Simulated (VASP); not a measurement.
# LaSb (P6_3/mmc) in VASP: notebook, part 2 of 2

VASP 6.6.1.

## (3) Relaxation of shape and atoms at fixed volume, PBEsol (42.41 Å³/atom)

This run uses another cell than the first one, of 42.41 Å³/atom.

Input file INCAR:

```
SYSTEM = LaSb
PREC     = Accurate       ! precision mode
ENCUT    = 600            ! plane-wave cutoff, eV
EDIFF    = 1E-7           ! SCF threshold, eV
ISMEAR   = 0              ! smearing method
SIGMA    = 0.05           ! smearing width, eV
LREAL    = .False.        ! projectors in reciprocal space
LASPH    = .True.         ! aspherical terms in the spheres
NELM     = 60             ! most SCF steps
ALGO     = Normal         ! electronic algorithm
ISIF     = 4              ! what is computed and relaxed
LWAVE    = .False.        ! write WAVECAR
LCHARG   = .False.        ! write CHGCAR
GGA      = PS             ! functional
IBRION   = 2              ! ionic algorithm
NSW      = 60             ! ionic steps
EDIFFG   = -0.01          ! ionic threshold
```

Input file KPOINTS:

```
Automatic mesh
0
Gamma
  8 8 4
  0 0 0
```

Input file POSCAR:

```
LaSb
1.0
    5.5137004405      0.0000000000      0.0000000000
   -2.7568502202      4.7750046503      0.0000000000
    0.0000000000      0.0000000000      6.4426210779
La Sb
2 2
Direct
    0.6666666667      0.3333333333      0.0626000000
    0.3333333333      0.6666666667      0.5626000000
    0.6666666667      0.3333333333      0.5626000000
    0.3333333333      0.6666666667      0.0626000000
```

Potentials or basis: VASP PAW PBE potentials, release 64 (La, Sb).

Command:

```console
$ cat potpaw_PBE.64/La/POTCAR potpaw_PBE.64/Sb/POTCAR > POTCAR
$ mpirun -np 1 vasp_std > vasp.out
```

OUTCAR:

```text
SYSTEM = LaSb
   PREC = Accurate
   ENCUT = 600
   EDIFF = 1E-7
   ISMEAR = 0
   LREAL = .False.
   LASPH = .True.
   NELM = 60
   ISIF = 4
   GGA = PS
   IBRION = 2
   NSW = 60
   EDIFFG = -0.01

 ion  position               nearest neighbor table
   1  0.667  0.333  0.063-   4 3.18   4 3.18   4 3.18   3 3.22   3 3.22
   2  0.333  0.667  0.563-   3 3.18   3 3.18   3 3.18   4 3.22   4 3.22
   3  0.667  0.333  0.563-   2 3.18   2 3.18   2 3.18   1 3.22   1 3.22
   4  0.333  0.667  0.063-   1 3.18   1 3.18   1 3.18   2 3.22   2 3.22

  LATTYP: Found a hexagonal cell.
 ALAT       =     5.5137004405
 C/A-ratio  =     1.1684749920

  Lattice vectors:

 A1 = (   5.5137004405,   0.0000000000,   0.0000000000)
 A2 = (  -2.7568502202,   4.7750046503,   0.0000000000)
 A3 = (   0.0000000000,   0.0000000000,   6.4426210779)

Analysis of symmetry for initial positions (statically):
=====================================================================
 Subroutine PRICEL returns:
 Original cell was already a primitive cell.

 Routine SETGRP: Setting up the symmetry group for a
 hexagonal supercell.

 Subroutine GETGRP returns: Found 24 space group operations
 (whereof  6 operations were pure point group operations)
 out of a pool of 24 trial point group operations.

The static configuration has the point symmetry C_3v.
 The point group associated with its full space group is D_6h.

Analysis of symmetry for dynamics (positions and initial velocities):
=====================================================================
 Subroutine PRICEL returns:
 Original cell was already a primitive cell.

 Routine SETGRP: Setting up the symmetry group for a
 hexagonal supercell.

 Subroutine GETGRP returns: Found 24 space group operations
 (whereof  6 operations were pure point group operations)
 out of a pool of 24 trial point group operations.

The dynamic configuration has the point symmetry C_3v.
 The point group associated with its full space group is D_6h.

 Subroutine INISYM returns: Found 24 space group operations
 (whereof  6 operations are pure point group operations),
 and found     1 'primitive' translations

----------------------------------------------------------------------------------------

                                     Primitive cell

  volume of cell :     169.6210

  direct lattice vectors                    reciprocal lattice vectors
     5.513700441  0.000000000  0.000000000     0.181366400  0.104711940  0.000000000
    -2.756850220  4.775004650  0.000000000     0.000000000  0.209423880  0.000000000
     0.000000000  0.000000000  6.442621078     0.000000000  0.000000000  0.155216330

  length of vectors
     5.513700441  5.513700440  6.442621078     0.209423880  0.209423880  0.155216330

  position of ions in fractional coordinates (direct lattice)
     0.666666667  0.333333333  0.062600000
     0.333333333  0.666666667  0.562600000
     0.666666667  0.333333333  0.562600000
     0.333333333  0.666666667  0.062600000

  ion indices of the primitive-cell ions
   primitive index   ion index
                 1           1
[... 27 lines left out ...]

 Found     30 irreducible k-points:

 Following reciprocal coordinates:
            Coordinates               Weight
  0.000000  0.000000  0.000000      1.000000
  0.125000 -0.000000  0.000000      6.000000
  0.250000 -0.000000  0.000000      6.000000
  0.375000 -0.000000  0.000000      6.000000
  0.500000 -0.000000  0.000000      3.000000
  0.125000  0.125000  0.000000      6.000000
[... 16 lines left out ...]
  0.250000 -0.000000  0.500000      6.000000
  0.375000 -0.000000  0.500000      6.000000
 [... further k-points ...]
   k-points           NKPTS =     30   k-points in BZ     NKDIM =     30   number of bands    NBANDS=     20
   number of dos      NEDOS =    301   number of ions     NIONS =      4
   total plane-waves  NPLWV = 124416
   dimension x,y,z NGX =    48 NGY =   48 NGZ =   54
   dimension x,y,z NGXF=    96 NGYF=   96 NGZF=  108
   ions per type =               2   2
   NGX,Y,Z   is equivalent  to a cutoff of  14.47, 14.47, 13.93 a.u.
   NGXF,Y,Z  is equivalent  to a cutoff of  28.95, 28.95, 27.87 a.u.
 SYSTEM =  LaSb
   PREC   = accura    normal or accurate (medium, high low for compatibility)
   ISTART =      0    job   : 0-new  1-cont  2-samecut
   ICHARG =      2    charge: 1-file 2-atom 10-const
   ISPIN  =      1    spin polarized calculation?
   LNONCOLLINEAR =      F non collinear calculations
   LSORBIT =      F    spin-orbit coupling
   LASPH  =      T    aspherical Exc in radial PAW
   ENCUT  =  600.0 eV  44.10 Ry    6.64 a.u.  11.01 11.01 12.87*2*pi/ulx,y,z
   NELM   =     60;   NELMIN=  2; NELMDL= -5     # of ELM steps
   EDIFF  = 0.1E-06   stopping-criterion for ELM
   LREAL  =      F    real-space projection
   EDIFFG = -.1E-01   stopping-criterion for IOM
   NSW    =     60    number of steps for IOM
   IBRION =      2    ionic relax: 0-MD 1-quasi-New 2-CG
   NFREE  =      1    steps in history (QN), initial steepest desc. (CG)
   ISIF   =      4    stress and relaxation
   ISYM   =      2    0-nonsym 1-usesym 2-fastsym
   POTIM  = 0.5000    time-step for ionic-motion
   TEBEG  =    0.0;   TEEND  =   0.0 temperature during run
   PSTRESS=    0.0 pullay stress
   NELECT =      32.0000    total number of electrons
   NUPDOWN=      -1.0000    fix difference up-down
   EMIN   =  10.00;   EMAX   =-10.00  energy-range for DOS
   EFERMI =   0.00;   METHOD = LEGACY
   ISMEAR =     0;   SIGMA  =   0.05  broadening in eV -4-tet -1-fermi 0-gaus
   EFERMI_NEDOS =   21; number of points for ismear=-14 and -15
   IALGO  =     38    algorithm
   IMIX   =      4    mixing-type and parameters
     AMIX     =   0.40;   BMIX     =  1.00
     AMIX_MAG =   1.60;   BMIX_MAG =  1.00
  volume/ion in A,a.u.               =      42.41       286.16
  Fermi-wavevector in a.u.,A,eV,Ry     =   0.938927  1.774314 11.994667  0.881583
  Thomas-Fermi vector in A             =   2.066187
   LORBIT       =      0    0 simple, 1 ext, 2 COOP (PROOUT), +10 PAW based schemes
   GGA     = PS    functional components
   LHFCALC =     F    Hartree Fock is set to
   AEXX    =    0.0000 exact exchange contribution
   IVDW    =     0    specifies the selected vdW correction
   LEPSILON=     F    determine dielectric tensor
   LRPA    =     F    only Hartree local field effects (RPA)
 conjugate gradient relaxation of ions
 non-spin polarized calculation
 Gauss-broadening in eV      SIGMA  =   0.05
  energy-cutoff  :      600.00
  volume of cell :      169.62
 maximum number of plane-waves:      5688
 NGX is ok and might be reduce to    48
   NGX = 21   NGY = 21   NGZ = 25

--------------------------------------- Ionic step        1  -------------------------------------------

 number of electron      31.9999999 magnetization

 Free energy of the ion-electron system (eV)
  ---------------------------------------------------
  ext. energy  EPLUGINS =         0.00000000
  ---------------------------------------------------
  free energy    TOTEN  =       -23.59715819 eV

  energy without entropy =      -23.59672475  energy(sigma->0) =      -23.59694147

------------------------ aborting loop because EDIFF is reached ----------------------------------------

  FORCE on cell =-STRESS in cart. coord.  units (eV):
  Direction    XX          YY          ZZ          XY          YZ          ZX
  --------------------------------------------------------------------------------------
  -------------------------------------------------------------------------------------
  Total       -0.6647676     -0.6647676     -1.0477027     -0.0000000      0.0000000      0.0000000
  in kB       -6.2791499     -6.2791499     -9.8962146     -0.0000000      0.0000000      0.0000000
  external PRESSURE =      -7.4848381 kB  Pullay stress =       0.0000000 kB
[... 63 lines left out ...]
--------------------------------------- Ionic step        3  -------------------------------------------

 number of electron      31.9999999 magnetization

 Free energy of the ion-electron system (eV)
  ---------------------------------------------------
  ext. energy  EPLUGINS =         0.00000000
  ---------------------------------------------------
  free energy    TOTEN  =       -23.59762873 eV

  energy without entropy =      -23.59718250  energy(sigma->0) =      -23.59740561

 E-fermi :   4.7342     XC(G=0):  -8.3826

 val. band max:        4.6431322811   @ k =   0.1250  -0.0000   0.0000
 cond. band min:       4.7677309630   @ k =   0.3750   0.2500   0.0000
 fundamental gap:      0.1245986819
 Fermi energy:         4.7342191335

 k-point     1 :       0.0000    0.0000    0.0000
  band No.  band energies     occupation
      1     -28.1240      2.00000
      2     -28.1011      2.00000
      3     -11.9232      2.00000
      4     -11.8752      2.00000
      5     -11.8752      2.00000
      6     -11.7902      2.00000
[... 541 lines left out ...]
     19       6.4170      0.00000
     20       6.4170      0.00000

 [... further k-points ...]
[... 5 lines left out ...]
  --------------------------------------------------------------------------------------
  -------------------------------------------------------------------------------------
  Total       -0.7590395     -0.7590395     -0.7666447     -0.0000000      0.0000000      0.0000000
  in kB       -7.1696080     -7.1696080     -7.2414435     -0.0000000      0.0000000      0.0000000
  external PRESSURE =      -7.1935532 kB  Pullay stress =       0.0000000 kB
[... 19 lines left out ...]
  FREE ENERGIE OF THE ION-ELECTRON SYSTEM (eV)
  ---------------------------------------------------
  free  energy   TOTEN  =       -23.5976287322 eV

  energy  without entropy=      -23.5971824963  energy(sigma->0) =      -23.59740561

 reached required accuracy - stopping structural energy minimisation
```

It took 3.8 min on 1 thread of Intel Xeon 6975P-C (Granite Rapids), shared host; peak memory 0.44 GiB.

What came out:

| Property | Result |
| --- | --- |
| Free energy | -23.5976 eV |
| Energy gained by relaxing | 0.1 meV/atom |
| Ionic steps | 3 |
| Pressure after relaxing | -0.7 GPa |
| Band gap on the k mesh | zero (bands 16 and 17 overlap by 0.11 eV) |

Step by step:
```tsv
step	energy change (eV)	largest force (eV/Å)	pressure (GPa)	volume (Å³)
1	0.0000	0.0000	-0.75	169.62
2	-0.0004	0.0000	-0.71	169.62
3	-0.0005	0.0000	-0.72	169.62
```

Final structure:
```
CELL_PARAMETERS angstrom
5.52048 0.00000 0.00000
-2.76024 4.78088 0.00000
0.00000 0.00000 6.42680
ATOMIC_POSITIONS crystal
La 0.66667 0.33333 0.06260
La 0.33333 0.66667 0.56260
Sb 0.66667 0.33333 0.56260
Sb 0.33333 0.66667 0.06260
```

Caveat: semilocal functionals underestimate gaps, and a narrow one can read as zero; the PAW data sets were made with another functional, which shifts forces and pressure a little; spin-orbit coupling is left out, which moves the levels of the heavy elements.

The gap in the log of VASP goes by the Fermi energy; the results here count the filled bands.